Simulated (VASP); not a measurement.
Level of theory: HSE06 screened hybrid, VASP's PBE PAW potentials (set 64) (plane waves; VASP).

The input files of a VASP run:

### INCAR
```
EDIFF  =  1E-6   ! SCF stop (eV)
PREC  =  Accurate
LCHARG  =  F
AEXX  =  0.25
GGA  =  PE
ISYM  =  3
ALGO  =  Normal   ! blocked Davidson
ENCUT  =  300   ! plane-wave cut-off (eV)
SIGMA  =  0.01
LREAL  =  F
LHFCALC  =  T
ISIF  =  2   ! forces and stress, cell fixed
LWAVE  =  F
ISMEAR  =  0   ! Gaussian
LASPH  =  T
NELM  =  100
PRECFOCK  =  Fast
HFSCREEN  =  0.2
SYSTEM  =  CsPbBr3
LMAXMIX  =  4
```

POSCAR:
```
CsPbBr3
1.0
  5.9123430000   0.0000000000   0.0000000000
  0.0000000000   5.9123430000   0.0000000000
  0.0000000000   0.0000000000   5.9123430000
Cs Pb Br
1 1 3
Cart
  0.0000000000   0.0000000000   0.0000000000
  2.9561715000   2.9561715000   2.9561715000
  2.9561715000   2.9561715000   0.0000000000
  0.0000000000   2.9561715000   2.9561715000
  2.9561715000   0.0000000000   2.9561715000
```

File KPOINTS:
```
Automatic mesh
0
Gamma
1 1 1
0 0 0
```

POTCAR, in this order: Cs_sv Pb_d Br (PBE.64 set). Program: vasp_std.

The run wrote:

File OSZICAR:
```
       N       E                     dE             d eps       ncg     rms          rms(c)
DAV:   1    -0.523718545225E+04   -0.52372E+04   -0.14903E+04    52   0.987E+02
DAV:   2    -0.554431376845E+04   -0.30713E+03   -0.30381E+03    70   0.280E+02
DAV:   3    -0.557464291401E+04   -0.30329E+02   -0.30308E+02    56   0.110E+02
DAV:   4    -0.557558313984E+04   -0.94023E+00   -0.94000E+00    64   0.259E+01
DAV:   5    -0.238477945046E+02    0.55517E+04   -0.20372E+01    64   0.439E+01    0.552E+00
DAV:   6    -0.234804411529E+02    0.36735E+00   -0.23213E+00    64   0.103E+01    0.323E+00
DAV:   7    -0.234934053167E+02   -0.12964E-01   -0.67749E-01    80   0.388E+00    0.191E+00
DAV:   8    -0.235061504547E+02   -0.12745E-01   -0.55999E-02    62   0.105E+00    0.117E+00
DAV:   9    -0.235063864845E+02   -0.23603E-03   -0.49065E-03    54   0.469E-01    0.672E-01
DAV:  10    -0.235060372073E+02    0.34928E-03   -0.24362E-03    70   0.317E-01    0.368E-01
DAV:  11    -0.235054603429E+02    0.57686E-03   -0.11255E-03    70   0.185E-01    0.210E-01
DAV:  12    -0.235048872370E+02    0.57311E-03   -0.48979E-04    62   0.113E-01    0.127E-01
DAV:  13    -0.235045031203E+02    0.38412E-03   -0.25730E-04    54   0.789E-02    0.819E-02
DAV:  14    -0.235042890316E+02    0.21409E-03   -0.14777E-04    70   0.581E-02    0.550E-02
DAV:  15    -0.235041765652E+02    0.11247E-03   -0.73116E-05    70   0.411E-02    0.377E-02
DAV:  16    -0.235041203828E+02    0.56182E-04   -0.37283E-05    62   0.299E-02    0.263E-02
DAV:  17    -0.235040911184E+02    0.29264E-04   -0.20985E-05    70   0.221E-02    0.188E-02
DAV:  18    -0.235040761063E+02    0.15012E-04   -0.10512E-05    54   0.158E-02    0.134E-02
DAV:  19    -0.235040681051E+02    0.80013E-05   -0.56010E-06    46   0.117E-02    0.964E-03
DAV:  20    -0.235040641305E+02    0.39745E-05   -0.31406E-06    54   0.861E-03    0.697E-03
DAV:  21    -0.235040618957E+02    0.22348E-05   -0.14784E-06    46   0.620E-03    0.498E-03
DAV:  22    -0.235040607543E+02    0.11414E-05   -0.88528E-07    38   0.491E-03    0.361E-03
DAV:  23    -0.235040601829E+02    0.57135E-06   -0.54802E-07    46   0.432E-03
   1 F= -.23504060E+02 E0= -.23504060E+02  d E =-.340270E-35
```

**OUTCAR**
```
------------------------ aborting loop because EDIFF is reached ----------------------------------------
  FORCE on cell =-STRESS in cart. coord.  units (eV):
  Direction    XX          YY          ZZ          XY          YZ          ZX
  --------------------------------------------------------------------------------------
  Total       -4.4301231     -4.4301231     -4.4301231     -0.0000000      0.0000000      0.0000000
  in kB      -34.3437339    -34.3437339    -34.3437339     -0.0000000      0.0000000      0.0000000
  external PRESSURE =     -34.3437339 kB  Pullay stress =       0.0000000 kB
  volume of cell :      206.67
      direct lattice vectors                 reciprocal lattice vectors
     5.912343000  0.000000000  0.000000000     0.169137684  0.000000000  0.000000000
     0.000000000  5.912343000  0.000000000     0.000000000  0.169137684  0.000000000
     0.000000000  0.000000000  5.912343000     0.000000000  0.000000000  0.169137684
 POSITION                                       TOTAL-FORCE (eV/Angst)
 -----------------------------------------------------------------------------------
      0.00000      0.00000      0.00000         0.000000      0.000000      0.000000
      2.95617      2.95617      2.95617         0.000000      0.000000      0.000000
      2.95617      2.95617      0.00000         0.000000      0.000000      0.000000
      0.00000      2.95617      2.95617         0.000000      0.000000      0.000000
      2.95617      0.00000      2.95617         0.000000      0.000000      0.000000
 -----------------------------------------------------------------------------------
    total drift:                                0.000007     -0.000030      0.000004
  FREE ENERGIE OF THE ION-ELECTRON SYSTEM (eV)
  ---------------------------------------------------
  free  energy   TOTEN  =       -23.5040601829 eV

  energy  without entropy=      -23.5040601829  energy(sigma->0) =      -23.50406018

  exchange ACFDT corr.  =         0.00000000  see jH, gK, PRB 81, 115126
```
(Selected blocks of OUTCAR.)

At this cut-off the stress carries a Pulay error, which pulls relaxed volumes low.

The structure comes from a computed database's CsPbBr3 entry; how it stands against other phases isn't given here. The cell was not relaxed at this level. The k-mesh is coarse (spacing up to 1.06 per Å, 2π included), so the numbers may not be converged in it. The run is one of a series of settings (KPOINTS 1×1×1 Γ-centred mesh against the base run), some of them coarse on purpose.
